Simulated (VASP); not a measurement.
# Pt: which input changes matter, part 2 of 3

Which changes to a sound input spoil a run on Pt, which are harmless, and which give a warning? All runs use PBE. The start is a cell from a database of measured crystal structures.

VASP 6.6.1, plane waves and PAW; the level of theory is named at each step.

So far. Step 2 (Reference run): The pressure is 9.74 GPa and the largest force 0.000 eV/Å, so the cell is not at a minimum at these settings.

## Step 5: A single point (PBE), changed input

This step: PBE; plane waves and PAW (Pt) (VASP 6.6.1).

A single point gives energy, forces and stress at these settings. Some settings are moved from the usual, to see what they do.

The input, INCAR:

```
SYSTEM = Pt
PREC = Accurate
ENCUT = 800
EDIFF = 0.001
NELM = 100
ISMEAR = -4
SIGMA = 0.3
LREAL = .FALSE.
ALGO = Normal
GGA = PE
NBANDS = 11
LASPH = .TRUE.
LORBIT = 11
LWAVE = .FALSE.
LCHARG = .FALSE.
KPAR = 2
ISIF = 2
```

The input, POSCAR:

```
Pt
1.0
    0.0000000000      1.9609000000      1.9609000000
    1.9609000000      0.0000000000      1.9609000000
    1.9609000000      1.9609000000      0.0000000000
Pt
1
Direct
    0.0000000000      0.0000000000      0.0000000000
```

The input, KPOINTS:

```
Automatic mesh
0
Gamma
10 10 10
0 0 0
```

The projector-augmented-wave data sets are Pt (PBE family, release 64).

Command:

```
mpirun -np 2 vasp_std
```

What it wrote:

```text
[... set-up lines as in an earlier step ...]
 entering main loop
       N       E                     dE             d eps       ncg     rms          rms(c)
DAV:   1     0.534923224062E+02    0.53492E+02   -0.70136E+03  1034   0.122E+03
DAV:   2    -0.547810865212E+01   -0.58970E+02   -0.57314E+02  1178   0.215E+02
DAV:   3    -0.636763083782E+01   -0.88952E+00   -0.88667E+00  1196   0.250E+01
DAV:   4    -0.637105831275E+01   -0.34275E-02   -0.34273E-02  1190   0.182E+00
DAV:   5    -0.637108508140E+01   -0.26769E-04   -0.26767E-04  1155   0.152E-01    0.132E+01
DAV:   6    -0.604036332109E+01    0.33072E+00   -0.73660E-01  1109   0.687E+00    0.701E+00
DAV:   7    -0.600168793951E+01    0.38675E-01   -0.13854E-01  1190   0.291E+00    0.256E+00
DAV:   8    -0.599835311902E+01    0.33348E-02   -0.48321E-03  1133   0.608E-01    0.479E-01
DAV:   9    -0.599823449960E+01    0.11862E-03   -0.47558E-05   550   0.660E-02
   1 F= -.59982345E+01 E0= -.59982345E+01  d E =0.000000E+00
 -----------------------------------------------------------------------------
|                                                                             |
|           W    W    AA    RRRRR   N    N  II  N    N   GGGG   !!!           |
|           W    W   A  A   R    R  NN   N  II  NN   N  G    G  !!!           |
|           W    W  A    A  R    R  N N  N  II  N N  N  G       !!!           |
|           W WW W  AAAAAA  RRRRR   N  N N  II  N  N N  G  GGG   !            |
|           WW  WW  A    A  R   R   N   NN  II  N   NN  G    G                |
|           W    W  A    A  R    R  N    N  II  N    N   GGGG   !!!           |
|                                                                             |
|     Tetrahedron method does not include variations of the Fermi             |
|     occupations, so forces and stress will be inaccurate. We suggest        |
|     using a different smearing scheme ISMEAR = 1 or 2 for metals in         |
|     relaxations.                                                            |
|                                                                             |
 -----------------------------------------------------------------------------
```

Elapsed: 5.4 s, on 2 MPI ranks of Intel Xeon Platinum 8559C (Emerald Rapids), shared host; peak memory 0.32 GiB; 8.8 s of CPU time.

From OUTCAR (step 5):

```text
The static configuration has the point symmetry O_h .

 Found     47 irreducible k-points:

   dimension x,y,z NGX =    28 NGY =   28 NGZ =   28
   dimension x,y,z NGXF=    56 NGYF=   56 NGZF=   56

   ENCUT  =  800.0 eV  58.80 Ry    7.67 a.u.   6.40  6.40  6.40*2*pi/ulx,y,z

   NELECT =      10.0000    total number of electrons

 E-fermi :  11.2343

 k-point     1 :       0.0000    0.0000    0.0000
  band No.  band energies     occupation
    ...
      2       7.4831      2.00000
      3       7.4831      2.00000
      4       7.4831      2.00000
      5       9.6416      2.00000
      6       9.6416      2.00000
      7      25.9033      0.00000
      8      30.8739      0.00000
      9      30.8739      0.00000
     10      30.8739      0.00000
     11      36.2173      0.00000

 k-point     2 :       0.1000    0.0000    0.0000
  band No.  band energies     occupation
    ...
      2       7.3156      2.00000
      3       7.6333      2.00000
      4       7.6333      2.00000
      5       9.5645      2.00000
      6       9.5645      2.00000
      7      26.5031      0.00000
      8      29.1083      0.00000
      9      31.4848      0.00000
     10      31.4848      0.00000
     11      37.8118      0.00000

  Total        1.0329573      1.0329573      1.0329573     -0.0000000     -0.0000000      0.0000000
  in kB      109.7480043    109.7480043    109.7480043     -0.0000000     -0.0000000      0.0000000
  external PRESSURE =     109.7480043 kB  Pullay stress =       0.0000000 kB

  energy-cutoff  :      800.00
  volume of cell :       15.08
      direct lattice vectors                 reciprocal lattice vectors
     0.000000000  1.960900000  1.960900000    -0.254984956  0.254984956  0.254984956
     1.960900000  0.000000000  1.960900000     0.254984956 -0.254984956  0.254984956
     1.960900000  1.960900000  0.000000000     0.254984956  0.254984956 -0.254984956

 POSITION                                       TOTAL-FORCE (eV/Angst)
 -----------------------------------------------------------------------------------
      0.00000      0.00000      0.00000         0.000000      0.000000     -0.000000
 -----------------------------------------------------------------------------------
    total drift:                               -0.000000     -0.000000     -0.000000

  FREE ENERGIE OF THE ION-ELECTRON SYSTEM (eV)
  ---------------------------------------------------
  free  energy   TOTEN  =        -5.9982344996 eV

  energy  without entropy=       -5.9982344996  energy(sigma->0) =       -5.99823450

 total charge
# of ion       s       p       d       tot
------------------------------------------
    1        0.639   0.615   8.047   9.301

[... 5 parts as in an earlier step ...]

[... 5 further parts left out ...]
```

The run converged; its settings lie outside those of the reference runs, so its numbers are set aside.

Against the sound run on this cell (reference run) the energy at zero smearing moves by +68.6 meV an atom and the pressure by +1.24 GPa.

Settings moved from the usual: ISMEAR = -4, SIGMA = 0.3, ENCUT = 800 and EDIFF = 0.001.

## Step 6: Relaxing cell and atoms (PBE), changed input

The start need not lie at this functional's minimum. ISIF = 3 frees volume, shape and positions, and EDIFFG sets the threshold on forces and stress at which the search stops. Some settings are moved from the usual, to see what they do.

The input, INCAR:

```
SYSTEM = Pt
PREC = Accurate
ENCUT = 200
EDIFF = 1E-06
NELM = 100
ISMEAR = -1
SIGMA = 0.05
LREAL = .FALSE.
ALGO = Normal
GGA = PE
NBANDS = 11
LASPH = .TRUE.
LORBIT = 11
LWAVE = .FALSE.
LCHARG = .FALSE.
KPAR = 2
IBRION = 2
NSW = 60
ISIF = 3
EDIFFG = -0.01
PSTRESS = 500
```

POSCAR is that of step 5.

KPOINTS is that of step 5.

Command:

```
mpirun -np 2 vasp_std
```

What it wrote:

```text
[... set-up lines as in an earlier step ...]
 entering main loop
       N       E                     dE             d eps       ncg     rms          rms(c)
DAV:   1     0.939398086066E+01    0.93940E+01   -0.30676E+03  1301   0.363E+02
DAV:   2    -0.633762906377E+01   -0.15732E+02   -0.15084E+02  1205   0.927E+01
DAV:   3    -0.643842190999E+01   -0.10079E+00   -0.10075E+00  1196   0.661E+00
DAV:   4    -0.643870667215E+01   -0.28476E-03   -0.28476E-03  1190   0.398E-01
DAV:   5    -0.643870818020E+01   -0.15081E-05   -0.15082E-05  1211   0.265E-02    0.133E+01
DAV:   6    -0.604857099768E+01    0.39014E+00   -0.82642E-01  1118   0.691E+00    0.632E+00
DAV:   7    -0.600254753833E+01    0.46023E-01   -0.16229E-01  1172   0.296E+00    0.205E+00
DAV:   8    -0.599924944506E+01    0.32981E-02   -0.37125E-03  1124   0.503E-01    0.531E-01
DAV:   9    -0.599902999764E+01    0.21945E-03   -0.48611E-05  1130   0.584E-02    0.224E-02
DAV:  10    -0.599903278386E+01   -0.27862E-05   -0.94729E-07   978   0.704E-03    0.243E-03
DAV:  11    -0.599903283085E+01   -0.46986E-07   -0.43906E-08   595   0.141E-03
   1 F= -.12929913E+01 E0= -.12869364E+01  d E =-.129299E+01
 curvature:   0.00 expect dE= 0.000E+00 dE for cont linesearch  0.000E+00
 trial: gam= 0.00000 g(F)=  0.147E-63 g(S)=  0.607E+01 ort = 0.000E+00 (trialstep = 0.100E+01)
 search vector abs. value=  0.607E+01
 bond charge predicted
       N       E                     dE             d eps       ncg     rms          rms(c)
DAV:   1    -0.470318227833E+01    0.12959E+01   -0.11458E+03  1070   0.341E+02    0.250E+02
DAV:   2     0.342515058903E+02    0.38955E+02   -0.42715E+01  1240   0.623E+01    0.159E+02
DAV:   3     0.479132199151E+02    0.13662E+02   -0.63803E+01  1435   0.763E+01    0.152E+01
DAV:   4     0.475209142981E+02   -0.39231E+00   -0.63234E+00  1326   0.236E+01    0.125E+01
DAV:   5     0.480303049334E+02    0.50939E+00   -0.12863E+00  1296   0.112E+01    0.258E+00
DAV:   6     0.479747850142E+02   -0.55520E-01   -0.53845E-02  1341   0.169E+00    0.205E+00
DAV:   7     0.479751234045E+02    0.33839E-03   -0.13759E-03  1281   0.391E-01    0.779E-01
DAV:   8     0.479751103553E+02   -0.13049E-04   -0.27983E-05  1311   0.490E-02    0.433E-01
DAV:   9     0.479751359500E+02    0.25595E-04   -0.74385E-05  1346   0.845E-02    0.130E-01
DAV:  10     0.479751373804E+02    0.14304E-05   -0.39538E-06  1208   0.206E-02    0.192E-02
DAV:  11     0.479751362185E+02   -0.11619E-05   -0.19484E-07   684   0.410E-03    0.100E-02
DAV:  12     0.479751359751E+02   -0.24335E-06   -0.56782E-08   571   0.237E-03
   2 F= 0.49504264E+02 E0= 0.49506172E+02  d E =0.507973E+02
[... from here on, the cycles between the ionic steps are left out ...]
   3 F= -.16116876E+01 E0= -.16067228E+01  d E =-.318696E+00
   4 F= -.16656310E+01 E0= -.16609463E+01  d E =-.372640E+00
   5 F= -.17053663E+01 E0= -.17011275E+01  d E =-.412375E+00
   6 F= -.17052745E+01 E0= -.17010096E+01  d E =-.412283E+00
   7 F= -.17052936E+01 E0= -.17010303E+01  d E =-.190566E-04
   8 F= -.17053392E+01 E0= -.17010820E+01  d E =-.646977E-04
   9 F= -.17053397E+01 E0= -.17010825E+01  d E =-.476814E-06
  10 F= -.17053412E+01 E0= -.17010841E+01  d E =-.193919E-05
  11 F= -.17053440E+01 E0= -.17010873E+01  d E =-.478540E-05
  12 F= -.17053494E+01 E0= -.17010933E+01  d E =-.101422E-04
  13 F= -.17053587E+01 E0= -.17011049E+01  d E =-.194363E-04
  14 F= -.17053714E+01 E0= -.17011213E+01  d E =-.321941E-04
  15 F= -.17053745E+01 E0= -.17011323E+01  d E =-.352363E-04
 curvature:  -0.02 expect dE=-0.805E-06 dE for cont linesearch -0.805E-06
 ZBRENT: bracketing found
 ZBRENT: interpolating
 opt :   0.1284  next Energy=    -1.705378 (dE=-0.383E-04)
 bond charge predicted
       N       E                     dE             d eps       ncg     rms          rms(c)
DAV:   1    -0.585549768137E+01   -0.14159E-02   -0.17554E-04  1079   0.124E-01    0.280E-02
DAV:   2    -0.585549041829E+01    0.72631E-05   -0.14777E-05  1058   0.299E-02    0.119E-02
DAV:   3    -0.585548943635E+01    0.98194E-06   -0.28195E-06   540   0.126E-02
  16 F= -.17053772E+01 E0= -.17011321E+01  d E =-.379589E-04
 curvature:  -0.07 expect dE=-0.230E-09 dE for cont linesearch -0.230E-09
 trial: gam= 0.00000 g(F)=  0.733E-65 g(S)=  0.354E-08 ort =-0.141E-05 (trialstep = 0.264E-01)
 search vector abs. value=  0.364E-08
 reached required accuracy - stopping structural energy minimisation
```

Elapsed: 13 s, on 2 MPI ranks; peak memory 0.22 GiB.

From OUTCAR (step 6):

```text
   ENCUT  =  200.0 eV  14.70 Ry    3.83 a.u.   3.20  3.20  3.20*2*pi/ulx,y,z

   NELECT =      10.0000    total number of electrons

 E-fermi :  13.8898

 k-point     1 :       0.0000    0.0000    0.0000
  band No.  band energies     occupation
    ...
      2       9.2105      2.00000
      3       9.2105      2.00000
      4       9.2105      2.00000
      5      11.8527      2.00000
      6      11.8527      2.00000
      7      28.0812      0.00000
      8      33.7665      0.00000
      9      33.7665      0.00000
     10      33.7665      0.00000
     11      39.5784      0.00000

  Total        4.1502686      4.1502686      4.1502686     -0.0000000      0.0000000     -0.0000000
  in kB      500.0188412    500.0188412    500.0188412     -0.0000000      0.0000000     -0.0000000
  external PRESSURE =       0.0188412 kB  Pullay stress =     500.0000000 kB

 POSITION                                       TOTAL-FORCE (eV/Angst)
 -----------------------------------------------------------------------------------
      0.00000      0.00000      0.00000         0.000000      0.000000     -0.000000
 -----------------------------------------------------------------------------------
    total drift:                               -0.000000      0.000000     -0.000000

  FREE ENERGIE OF THE ION-ELECTRON SYSTEM (eV)
  ---------------------------------------------------
  free  energy   TOTEN  =        -5.8554894363 eV

  energy  without entropy=       -5.8469991619  energy(sigma->0) =       -5.85124430

 reached required accuracy - stopping structural energy minimisation

[... 5 parts as in an earlier step ...]

[... 11 further parts left out ...]
```

CONTCAR:

```
Pt
   1.00000000000000
     0.0000000000000000    1.8804284274100445    1.8804284274100445
     1.8804284274100445   -0.0000000000000000    1.8804284274100445
     1.8804284274100445    1.8804284274100445    0.0000000000000000
  Pt
     1
Direct
     0.0000000000000000    0.0000000000000000    0.0000000000000000
```

The run converged; its settings lie outside those of the reference runs, so its numbers are set aside.

Settings moved from the usual: ENCUT = 200 and PSTRESS = 500.

PSTRESS = 500 sets a target pressure of 50 GPa, a physical condition rather than a numerical setting. The cutoff falls from 400 to 200 eV, which shrinks the basis; the stress suffers most (Pulay stress), and PAW energies need not rise evenly as the basis shrinks.

## Step 7: Relaxing cell and atoms (PBE), changed input, try 2

This run is made with a changed input; what comes of it follows.

Edit INCAR of step 6 so:

```diff
@@ -2,5 +2,5 @@
 PREC = Accurate
-ENCUT = 200
+ENCUT = 400
 EDIFF = 1E-06
-NELM = 100
+NELM = 4
 ISMEAR = -1
@@ -17,5 +17,4 @@
 IBRION = 2
-NSW = 60
+NSW = 30
 ISIF = 3
 EDIFFG = -0.01
-PSTRESS = 500
```

POSCAR is that of step 6.

KPOINTS is that of step 6.

Command:

```
mpirun -np 2 vasp_std
```

What it wrote:

```text
[... set-up lines as in an earlier step ...]
 entering main loop
       N       E                     dE             d eps       ncg     rms          rms(c)
DAV:   1     0.289949334896E+02    0.28995E+02   -0.45495E+03  1122   0.671E+02
DAV:   2    -0.602540153455E+01   -0.35020E+02   -0.33234E+02  1193   0.152E+02
DAV:   3    -0.644445590485E+01   -0.41905E+00   -0.41778E+00  1193   0.152E+01
DAV:   4    -0.644614391345E+01   -0.16880E-02   -0.16878E-02  1214   0.115E+00
 -----------------------------------------------------------------------------
|                                                                             |
|           W    W    AA    RRRRR   N    N  II  N    N   GGGG   !!!           |
|           W    W   A  A   R    R  NN   N  II  NN   N  G    G  !!!           |
|           W    W  A    A  R    R  N N  N  II  N N  N  G       !!!           |
|           W WW W  AAAAAA  RRRRR   N  N N  II  N  N N  G  GGG   !            |
|           WW  WW  A    A  R   R   N   NN  II  N   NN  G    G                |
|           W    W  A    A  R    R  N    N  II  N    N   GGGG   !!!           |
|                                                                             |
|     The electronic self-consistency was not achieved in the given           |
|     number of steps (NELM). The forces and other quantities evaluated       |
|     might not be reliable so examine the results carefully. If you find     |
|     spurious results, we suggest increasing NELM, if you were close to      |
|     convergence or switching to a different ALGO or adjusting the           |
|     density mixing parameters otherwise.                                    |
|                                                                             |
 -----------------------------------------------------------------------------

   1 F= -.64461439E+01 E0= -.64387144E+01  d E =-.644614E+01
[...]
|     The electronic self-consistency was not achieved in the given           |
[... from here on, the cycles between the ionic steps are left out ...]
   2 F= 0.11219952E+03 E0= 0.11220187E+03  d E =0.118646E+03
[...]
|     The electronic self-consistency was not achieved in the given           |
   3 F= -.62158618E+01 E0= -.62111457E+01  d E =0.230282E+00
   5 F= -.60447001E+01 E0= -.60391038E+01  d E =0.401444E+00
   7 F= -.60671661E+01 E0= -.60612974E+01  d E =0.378978E+00
   9 F= -.60714717E+01 E0= -.60655332E+01  d E =0.374672E+00
  11 F= -.60724689E+01 E0= -.60665131E+01  d E =0.373675E+00
  13 F= -.60727132E+01 E0= -.60667528E+01  d E =0.373431E+00
  15 F= -.60727739E+01 E0= -.60668124E+01  d E =0.373370E+00
  17 F= -.60727890E+01 E0= -.60668273E+01  d E =0.373355E+00
  19 F= -.60727928E+01 E0= -.60668310E+01  d E =0.373351E+00
  21 F= -.60882591E+01 E0= -.60817477E+01  d E =-.154663E-01
  23 F= -.60748429E+01 E0= -.60676388E+01  d E =-.205017E-02
  25 F= -.60885316E+01 E0= -.60819796E+01  d E =-.157389E-01
  27 F= -.60885340E+01 E0= -.60819794E+01  d E =-.238791E-05
  29 F= -.60885338E+01 E0= -.60819794E+01  d E =0.168035E-06
  30 F= -.60885339E+01 E0= -.60819793E+01  d E =0.857158E-07
[...]
opt :   0.0070  next Energy=    -6.088534 (dE=-0.811E-07)
```

Run time: 33 s. Hardware: 2 MPI ranks; peak memory 0.26 GiB.

OUTCAR, selected parts (step 7):

```text
 k-point     1 :       0.0000    0.0000    0.0000
  band No.  band energies     occupation
    ...
      2       7.0348      2.00000
      3       7.0348      2.00000
      4       7.0348      2.00000
      5       9.0686      2.00000
      6       9.0686      2.00000
      7      25.3462      0.00000
      8      30.1154      0.00000
      9      30.1154      0.00000
     10      30.1154      0.00000
     11      35.3327      0.00000

  Total        0.0153950      0.0153950      0.0153950      0.0000000      0.0000000      0.0000000
  in kB        1.5801312      1.5801312      1.5801312      0.0000000      0.0000000      0.0000000
  external PRESSURE =       1.5801312 kB  Pullay stress =       0.0000000 kB

 POSITION                                       TOTAL-FORCE (eV/Angst)
 -----------------------------------------------------------------------------------
      0.00000      0.00000      0.00000         0.000000      0.000000     -0.000000
 -----------------------------------------------------------------------------------
    total drift:                                0.000000     -0.000000     -0.000000

  FREE ENERGIE OF THE ION-ELECTRON SYSTEM (eV)
  ---------------------------------------------------
  free  energy   TOTEN  =        -6.0885339320 eV

  energy  without entropy=       -6.0754247595  energy(sigma->0) =       -6.08197935

[... 7 parts as in an earlier step ...]

[... 12 further parts left out ...]
[key lines of the parts left out:]
E-fermi :  10.6282
```

CONTCAR:

```
Pt
   1.00000000000000
     0.0000000000000000    1.9836081131172734    1.9836081131172736
     1.9836081131172736   -0.0000000000000001    1.9836081131172736
     1.9836081131172736    1.9836081131172734    0.0000000000000000
  Pt
     1
Direct
     0.0000000000000000    0.0000000000000000    0.0000000000000000
```

The relaxation used up its NSW steps before forces and stress met EDIFFG.

The fault in the input: too few electronic steps (NELM = "4"). Raise NELM, or leave it at its default of 60.

(Part 2 of 3 ends here.)

[Lines on the potential files, build, host, timing and source positions are cut from VASP's logs without a mark.]

[Logs are printed without paths, hosts, clocks, repeated set-up lines and the standing remarks that a program may print on its own settings, such as how far it seeks lower states.]

[Hosts, paths, dates, database ids (printed as entryN), source tags and the programs' standing remarks are cut or masked in the printed files.]

[A measured line is paired with the nearest computed mode of its activity, which favours agreement.]

[In band tables of VASP the shares of atoms and orbitals are scaled to a sum of 1 inside the atoms' spheres.]
